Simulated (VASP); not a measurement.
Output of a VASP run:

File OSZICAR:
```
       N       E                     dE             d eps       ncg     rms          rms(c)
DAV:   1     0.393087326150E+03    0.39309E+03   -0.18819E+04 13422   0.184E+03
DAV:   2     0.100769990514E+01   -0.39208E+03   -0.38181E+03 15492   0.486E+02
DAV:   3    -0.378029056068E+02   -0.38811E+02   -0.38571E+02 16997   0.151E+02
DAV:   4    -0.395241818312E+02   -0.17213E+01   -0.17183E+01 20847   0.278E+01
DAV:   5    -0.395626581820E+02   -0.38476E-01   -0.38457E-01 19077   0.325E+00    0.158E+01
DAV:   6    -0.350345616150E+02    0.45281E+01   -0.24541E+01 19561   0.637E+01    0.121E+01
DAV:   7    -0.350258848749E+02    0.86767E-02   -0.17446E+00 15306   0.807E+00    0.684E+00
DAV:   8    -0.349565514180E+02    0.69333E-01   -0.39891E-01 17130   0.461E+00    0.877E-01
DAV:   9    -0.349384875166E+02    0.18064E-01   -0.12004E-01 20599   0.316E+00    0.205E-01
DAV:  10    -0.349389738715E+02   -0.48635E-03   -0.65875E-03 16534   0.614E-01    0.851E-02
DAV:  11    -0.349390171128E+02   -0.43241E-04   -0.39668E-04 21391   0.158E-01    0.328E-02
DAV:  12    -0.349390100503E+02    0.70625E-05   -0.56436E-05 18885   0.543E-02    0.877E-03
DAV:  13    -0.349390100785E+02   -0.28267E-07   -0.40706E-06 17064   0.155E-02
   1 F= -.34939010E+02 E0= -.34939010E+02  d E =-.635133E-11
```

**OUTCAR**
```
------------------------ aborting loop because EDIFF is reached ----------------------------------------
  FORCE on cell =-STRESS in cart. coord.  units (eV):
  Direction    XX          YY          ZZ          XY          YZ          ZX
  --------------------------------------------------------------------------------------
  Total       -5.3304297     -5.8969417     -5.8671952      0.0624979     -0.0523931      0.0389507
  in kB     -122.5766124   -135.6039133   -134.9198752      1.4371794     -1.2048116      0.8956970
  external PRESSURE =    -131.0334670 kB  Pullay stress =       0.0000000 kB
  volume of cell :       69.67
      direct lattice vectors                 reciprocal lattice vectors
     4.114860000  0.000000000  0.000000000     0.243021634  0.000000000  0.000000000
     0.000000000  4.114860000  0.000000000     0.000000000  0.243021634  0.000000000
     0.000000000  0.000000000  4.114860000     0.000000000  0.000000000  0.243021634
 POSITION                                       TOTAL-FORCE (eV/Angst)
 -----------------------------------------------------------------------------------
      2.04424      2.08613      2.03385        -0.071535      0.123686      0.053712
      4.07684      0.03164      0.02034         1.226269     -0.485279     -0.598038
      2.09578      4.09845      0.02728        -1.346697      0.025735     -0.041290
      0.03265      2.05841      4.10377         0.065177      0.270310      0.003410
      4.09508      4.06995      2.04448         0.126787      0.065548      0.582206
 -----------------------------------------------------------------------------------
    total drift:                               -0.000051      0.000423      0.000562
  FREE ENERGIE OF THE ION-ELECTRON SYSTEM (eV)
  ---------------------------------------------------
  free  energy   TOTEN  =       -34.9390100785 eV

  energy  without entropy=      -34.9390100785  energy(sigma->0) =      -34.93901008
```
(Selected blocks of OUTCAR.)

File POSCAR:
```
SrSnO3
1
    4.1148600000     0.0000000000     0.0000000000
    0.0000000000     4.1148600000     0.0000000000
    0.0000000000     0.0000000000     4.1148600000
Sr Sn O
1 1 3
Direct
  0.4967950000   0.5069740000   0.4942700000
 -0.0092400000   0.0076900000   0.0049430000
  0.5093190000  -0.0039870000   0.0066300000
  0.0079340000   0.5002380000  -0.0026940000
 -0.0048080000  -0.0109150000   0.4968520000
```

**Question.** Write an INCAR and KPOINTS that could have produced this output.

**Answer.** This is not unique; one that fits is the input of the run itself, LDA (Ceperley-Alder, Perdew-Zunger), plane waves, VASP's LDA PAW potentials (set 64).

File KPOINTS:
```
K-points
0
gamma
8 8 8
0 0 0
```

### INCAR
```
SYSTEM = SrSnO3
PREC = Accurate; ENCUT = 400; LREAL = .FALSE.
LASPH = .TRUE.
EDIFF = 1E-6; NELM = 100; ALGO = Normal
LMAXMIX = 4
ISMEAR = -1; SIGMA = 0.02
ISIF = 2
LWAVE = .FALSE.; LCHARG = .FALSE.
```

POTCAR, in this order: Sr_sv Sn_d O (LDA.64 set). Program: vasp_std.

At this cut-off the stress carries a Pulay error, which pulls relaxed volumes low.

The structure comes from a computed database's SrSnO3 entry (Pm-3m); how it stands against other phases isn't given here. The cell was not relaxed at this level, atoms are displaced from their ideal sites.
